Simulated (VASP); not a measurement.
# Li in VASP: relaxation of the atoms with PBE

Aim: the relaxation of the atoms of Li with PBE.

Program: VASP 6.6.1. These are calculated values, not measurements. Logs are shortened: lines on timing, memory, paths and dates and some standing lists are left out, and cuts for length are marked.

### 1 The cell of the first run

The cell holds a slab with vacuum, 21 atoms: a = 6.980 Å, b = 6.045 Å, c = 20.871 Å, α = 90.00°, β = 90.00°, γ = 54.74°.

### 2 Relaxation of the atoms, PBE

INCAR reads:

```
SYSTEM = Li
  PREC = Accurate
  ENCUT = 520
  EDIFF = 1E-7
  ISMEAR = -1
  SIGMA = 0.1
  LREAL = Auto
  LASPH = .TRUE.
  NELM = 60
  ALGO = Normal
  ISIF = 2
  LWAVE = .FALSE.
  LCHARG = .FALSE.
  GGA = PE
  IBRION = 2
  NSW = 45
  EDIFFG = -0.08
  LUSENCCL = .FALSE.
```

KPOINTS reads:

```
regular mesh
0
G
  2 2 1
  0 0 0
```

POSCAR reads:

```
Li
1.0
    6.9800000000      0.0000000000      0.0000000000
    3.4900000000      4.9356050000      0.0000000000
    0.0000000000      0.0000000000     20.8712110000
Li
21
Selective dynamics
Direct
    0.0000000000      0.0000000000      0.0479129000  F F F
    0.5000000000      0.0000000000      0.0479129000  F F F
    0.0000000000      0.5000000000      0.0479129000  F F F
    0.5000000000      0.5000000000      0.0479129000  F F F
   -0.2500000000      0.5000000000      0.1661524000  T T T
    0.2500000000      0.5000000000      0.1661524000  T T T
   -0.2500000000      1.0000000000      0.1661524000  T T T
    0.2500000000      1.0000000000      0.1661524000  T T T
    0.0000000000      0.0000000000      0.2843920000  T T T
    0.5000000000      0.0000000000      0.2843920000  T T T
    0.0000000000      0.5000000000      0.2843920000  T T T
    0.5000000000      0.5000000000      0.2843920000  T T T
   -0.2500000000      0.5000000000      0.4026316000  T T T
    0.2500000000      0.5000000000      0.4026316000  T T T
   -0.2500000000      1.0000000000      0.4026316000  T T T
    0.2500000000      1.0000000000      0.4026316000  T T T
    0.0000000000      0.0000000000      0.5208711000  T T T
    0.5000000000      0.0000000000      0.5208711000  T T T
    0.0000000000      0.5000000000      0.5208711000  T T T
    0.5000000000      0.5000000000      0.5208711000  T T T
    0.2669409000      0.2314854000      0.6267586000  T T T
```

Potentials or basis: VASP PAW PBE potentials, release 64 (Li_sv).

Run with:

```
> cat potpaw_PBE.64/Li_sv/POTCAR > POTCAR
> mpirun -np 1 vasp_std > vasp.out
```

OUTCAR:

```text
SYSTEM = Li
   PREC = Accurate
   ENCUT = 520
   EDIFF = 1E-7
   ISMEAR = -1
   LREAL = Auto
   LASPH = .TRUE.
   NELM = 60
   ISIF = 2
   GGA = PE
   IBRION = 2
   NSW = 45
   EDIFFG = -0.08

 ion  position               nearest neighbor table
   1  0.000  0.000  0.048-
   2  0.500  0.000  0.048-
   3  0.000  0.500  0.048-
   4  0.500  0.500  0.048-
   5  0.750  0.500  0.166-
   6  0.250  0.500  0.166-
[... 13 lines left out ...]
  20  0.500  0.500  0.521-
  21  0.267  0.231  0.627-

  LATTYP: Found a base centered orthorhombic cell.
 ALAT       =     6.9800000000
 B/A-ratio  =     1.4142134670
 C/A-ratio  =     2.9901448424

  Lattice vectors:

 A1 = (   3.4900000000,  -4.9356050000,   0.0000000000)
 A2 = (   3.4900000000,   4.9356050000,   0.0000000000)
 A3 = (   0.0000000000,   0.0000000000,  20.8712110000)

Analysis of symmetry for initial positions (statically):
=====================================================================
 Subroutine PRICEL returns:
 Original cell was already a primitive cell.

 Routine SETGRP: Setting up the symmetry group for a
 base centered orthorhombic supercell.

 Subroutine GETGRP returns: Found  1 space group operations
 (whereof  1 operations were pure point group operations)
 out of a pool of  8 trial point group operations.

The static configuration has the point symmetry C_1 .

Analysis of symmetry for dynamics (positions and initial velocities):
=====================================================================
 Subroutine PRICEL returns:
 Original cell was already a primitive cell.

 Routine SETGRP: Setting up the symmetry group for a
 base centered orthorhombic supercell.

 Subroutine GETGRP returns: Found  1 space group operations
 (whereof  1 operations were pure point group operations)
 out of a pool of  8 trial point group operations.

The dynamic configuration has the point symmetry C_1 .

Analysis of constrained symmetry for selective dynamics:
=====================================================================
 Subroutine PRICEL returns:
 Original cell was already a primitive cell.

 Routine SETGRP: Setting up the symmetry group for a
 base centered orthorhombic supercell.

 Subroutine GETGRP returns: Found  1 space group operations
 (whereof  1 operations were pure point group operations)
 out of a pool of  8 trial point group operations.

The constrained configuration has the point symmetry C_1 .

 Subroutine INISYM returns: Found  1 space group operations
 (whereof  1 operations are pure point group operations),
 and found     1 'primitive' translations

----------------------------------------------------------------------------------------

                                     Primitive cell

  volume of cell :     719.0241

  direct lattice vectors                    reciprocal lattice vectors
     6.980000000  0.000000000  0.000000000     0.143266476 -0.101304703  0.000000000
     3.490000000  4.935605000  0.000000000     0.000000000  0.202609407  0.000000000
     0.000000000  0.000000000 20.871211000     0.000000000  0.000000000  0.047912888

  length of vectors
     6.980000000  6.044857047 20.871211000     0.175464885  0.202609407  0.047912888

  position of ions in fractional coordinates (direct lattice)
     0.000000000  0.000000000  0.047912900
     0.500000000  0.000000000  0.047912900
     0.000000000  0.500000000  0.047912900
     0.500000000  0.500000000  0.047912900
     0.750000000  0.500000000  0.166152400
     0.250000000  0.500000000  0.166152400
[... 13 lines left out ...]
     0.500000000  0.500000000  0.520871100
     0.266940900  0.231485400  0.626758600

  ion indices of the primitive-cell ions
   primitive index   ion index
                 1           1
                 2           2
                 3           3
                 4           4
                 5           5
                 6           6
[... 13 lines left out ...]
                20          20
                21          21

----------------------------------------------------------------------------------------

 KPOINTS: regular mesh

Automatic generation of k-mesh.
 Grid dimensions read from file:
 generate k-points for:    2    2    1

 Generating k-lattice:

  Cartesian coordinates                     Fractional coordinates (reciprocal lattice)
     0.071633238 -0.050652352  0.000000000     0.500000000  0.000000000  0.000000000
     0.000000000  0.101304703  0.000000000     0.000000000  0.500000000  0.000000000
     0.000000000  0.000000000  0.047912888     0.000000000  0.000000000  1.000000000

  Length of vectors
     0.087732443  0.101304703  0.047912888

  Shift w.r.t. Gamma in fractional coordinates (k-lattice)
     0.000000000  0.000000000  0.000000000

 Subroutine IBZKPT returns following result:
 ===========================================

 Found      4 irreducible k-points:

 Following reciprocal coordinates:
            Coordinates               Weight
  0.000000  0.000000  0.000000      1.000000
  0.500000  0.000000  0.000000      1.000000
  0.500000  0.500000  0.000000      1.000000
  0.000000  0.500000  0.000000      1.000000
   k-points           NKPTS =      4   k-points in BZ     NKDIM =      4   number of bands    NBANDS=     42
   number of dos      NEDOS =    301   number of ions     NIONS =     21
   total plane-waves  NPLWV = 414720
   dimension x,y,z NGX =    54 NGY =   48 NGZ =  160
   dimension x,y,z NGXF=   108 NGYF=   96 NGZF=  320
   ions per type =              21
   NGX,Y,Z   is equivalent  to a cutoff of  12.86, 13.20, 12.74 a.u.
   NGXF,Y,Z  is equivalent  to a cutoff of  25.72, 26.40, 25.49 a.u.
 SYSTEM =  Li
   PREC   = accura    normal or accurate (medium, high low for compatibility)
   ISTART =      0    job   : 0-new  1-cont  2-samecut
   ICHARG =      2    charge: 1-file 2-atom 10-const
   ISPIN  =      1    spin polarized calculation?
   LNONCOLLINEAR =      F non collinear calculations
   LSORBIT =      F    spin-orbit coupling
   LASPH  =      T    aspherical Exc in radial PAW
   ENCUT  =  520.0 eV  38.22 Ry    6.18 a.u.  12.98 11.24 38.81*2*pi/ulx,y,z
   NELM   =     60;   NELMIN=  2; NELMDL= -5     # of ELM steps
   EDIFF  = 0.1E-06   stopping-criterion for ELM
   LREAL  =      T    real-space projection
   EDIFFG = -.8E-01   stopping-criterion for IOM
   NSW    =     45    number of steps for IOM
   IBRION =      2    ionic relax: 0-MD 1-quasi-New 2-CG
   NFREE  =      1    steps in history (QN), initial steepest desc. (CG)
   ISIF   =      2    stress and relaxation
   ISYM   =      2    0-nonsym 1-usesym 2-fastsym
   POTIM  = 0.5000    time-step for ionic-motion
   TEBEG  =    0.0;   TEEND  =   0.0 temperature during run
   PSTRESS=    0.0 pullay stress
   NELECT =      63.0000    total number of electrons
   NUPDOWN=      -1.0000    fix difference up-down
   EMIN   =  10.00;   EMAX   =-10.00  energy-range for DOS
   EFERMI =   0.00;   METHOD = LEGACY
   ISMEAR =    -1;   SIGMA  =   0.10  broadening in eV -4-tet -1-fermi 0-gaus
   EFERMI_NEDOS =   21; number of points for ismear=-14 and -15
   IALGO  =     38    algorithm
   IMIX   =      4    mixing-type and parameters
     AMIX     =   0.40;   BMIX     =  1.00
     AMIX_MAG =   1.60;   BMIX_MAG =  1.00
  volume/ion in A,a.u.               =      34.24       231.06
  Fermi-wavevector in a.u.,A,eV,Ry     =   0.727122  1.374061  7.193484  0.528706
  Thomas-Fermi vector in A             =   1.818266
   LORBIT       =      0    0 simple, 1 ext, 2 COOP (PROOUT), +10 PAW based schemes
   GGA     = PE    functional components
   LHFCALC =     F    Hartree Fock is set to
   AEXX    =    0.0000 exact exchange contribution
   IVDW    =     0    specifies the selected vdW correction
   LEPSILON=     F    determine dielectric tensor
   LRPA    =     F    only Hartree local field effects (RPA)
 conjugate gradient relaxation of ions
 non-spin polarized calculation
  energy-cutoff  :      520.00
  volume of cell :      719.02
 maximum number of plane-waves:     19390
 NGX is ok and might be reduce to    54
   NGX = 25   NGY = 23   NGZ = 77

--------------------------------------- Ionic step        1  -------------------------------------------

 number of electron      62.9999977 magnetization

 Free energy of the ion-electron system (eV)
  ---------------------------------------------------
  ext. energy  EPLUGINS =         0.00000000
  ---------------------------------------------------
  free energy    TOTEN  =       -36.81294707 eV

  energy without entropy =      -36.19519475  energy(sigma->0) =      -36.50407091

------------------------ aborting loop because EDIFF is reached ----------------------------------------

  FORCE on cell =-STRESS in cart. coord.  units (eV):
  Direction    XX          YY          ZZ          XY          YZ          ZX
  --------------------------------------------------------------------------------------
  -------------------------------------------------------------------------------------
  Total       -1.2979691     -1.2244624     -1.9114069     -0.2521473      0.0812150     -0.0698597
  in kB       -2.8922210     -2.7284285     -4.2591238     -0.5618513      0.1809686     -0.1556660
  external PRESSURE =      -3.2932578 kB  Pullay stress =       0.0000000 kB
[... 425 lines left out ...]
  energy  without entropy=      -36.3115969771  energy(sigma->0) =      -36.61569647

--------------------------------------- Ionic step        9  -------------------------------------------

 number of electron      62.9999971 magnetization

 Free energy of the ion-electron system (eV)
  ---------------------------------------------------
  ext. energy  EPLUGINS =         0.00000000
  ---------------------------------------------------
  free energy    TOTEN  =       -36.93016828 eV

  energy without entropy =      -36.32531089  energy(sigma->0) =      -36.62773958

 E-fermi :  -0.6392     XC(G=0):  -5.0886

 val. band max:       -0.6407322075   @ k =   0.0000   0.0000   0.0000
 cond. band min:      -0.6165706110   @ k =   0.0000   0.0000   0.0000
 fundamental gap:      0.0241615965
 Fermi energy:        -0.6391942263

 k-point     1 :       0.0000    0.0000    0.0000
  band No.  band energies     occupation
      1     -48.9225      2.00000
      2     -47.8004      2.00000
      3     -47.7937      2.00000
      4     -47.7709      2.00000
      5     -47.7632      2.00000
      6     -47.7613      2.00000
[... 34 lines left out ...]
     41       1.0225      0.00000
     42       1.4377      0.00000

 k-point     2 :       0.5000    0.0000    0.0000
  band No.  band energies     occupation
      1     -48.9225      2.00000
      2     -47.7978      2.00000
      3     -47.7964      2.00000
      4     -47.7675      2.00000
      5     -47.7665      2.00000
      6     -47.7586      2.00000
[... 34 lines left out ...]
     41       0.8594      0.00000
     42       1.2761      0.00000

 k-point     3 :       0.5000    0.5000    0.0000
  band No.  band energies     occupation
      1     -48.9225      2.00000
      2     -47.8004      2.00000
      3     -47.7937      2.00000
      4     -47.7688      2.00000
      5     -47.7636      2.00000
      6     -47.7619      2.00000
[... 34 lines left out ...]
     41       0.8594      0.00000
     42       1.2518      0.00000

 k-point     4 :       0.0000    0.5000    0.0000
  band No.  band energies     occupation
      1     -48.9225      2.00000
      2     -47.7977      2.00000
      3     -47.7963      2.00000
      4     -47.7661      2.00000
      5     -47.7647      2.00000
      6     -47.7604      2.00000
[... 82 lines left out ...]
  FREE ENERGIE OF THE ION-ELECTRON SYSTEM (eV)
  ---------------------------------------------------
  free  energy   TOTEN  =       -36.9301682786 eV

  energy  without entropy=      -36.3253108912  energy(sigma->0) =      -36.62773958

 reached required accuracy - stopping structural energy minimisation
```

It took 5.8 min on 1 × NVIDIA H100 80GB with 1 thread of Intel Xeon Platinum 8481C at 2.70GHz (Sapphire Rapids), shared host; peak memory 1.5 GiB.

Results:

- Free energy: -36.9302 eV
- Energy gained by relaxing: 5.6 meV/atom
- Ionic steps: 9
- Band gap on the k mesh: zero (an odd number of electrons rules out a gap without spin polarisation)

Step by step:
```tsv
step	energy change (eV)	largest force on free atoms (eV/Å)	pressure (GPa)
1	0.0000	0.4166	-0.33
2	-0.0155	0.3635	-0.34
3	-0.0493	0.2144	-0.36
4	-0.0675	0.1718	-0.38
5	-0.0686	0.1359	-0.38
6	-0.0764	0.1308	-0.38
7	-0.0946	0.1165	-0.38
8	-0.1068	0.0848	-0.37
9	-0.1172	0.0578	-0.36
```

Final structure:
```
Li
1.0
     6.98000    0.00000    0.00000
     3.49000    4.93560    0.00000
     0.00000    0.00000   20.87121
Li
21
Direct
  0.00000 0.00000 0.04791
  0.50000 0.00000 0.04791
  0.00000 0.50000 0.04791
  0.50000 0.50000 0.04791
  0.75045 0.50041 0.16566
  0.24948 0.50002 0.16579
  0.74940 0.99982 0.16574
  0.25066 0.99990 0.16592
  0.99965 0.00003 0.28125
  0.50061 0.00051 0.28460
  0.99926 0.49967 0.28415
  0.50050 0.49991 0.28169
  0.74066 0.49950 0.40060
  0.25597 0.50288 0.39894
  0.76241 0.00019 0.39934
  0.24127 0.99782 0.39779
  0.00797 0.00295 0.53040
  0.50023 0.99694 0.50522
  0.00314 0.50042 0.50890
  0.49201 0.49714 0.53109
  0.26341 0.23313 0.62422
```

Caveat: the k points lie up to 0.55 Å⁻¹ apart, too coarse for converged energies and pressures of a metal; the cutoff is under 1.25 times the usual one of these potentials, so pressure, stress and relaxed cells hold a basis-set (Pulay) error.
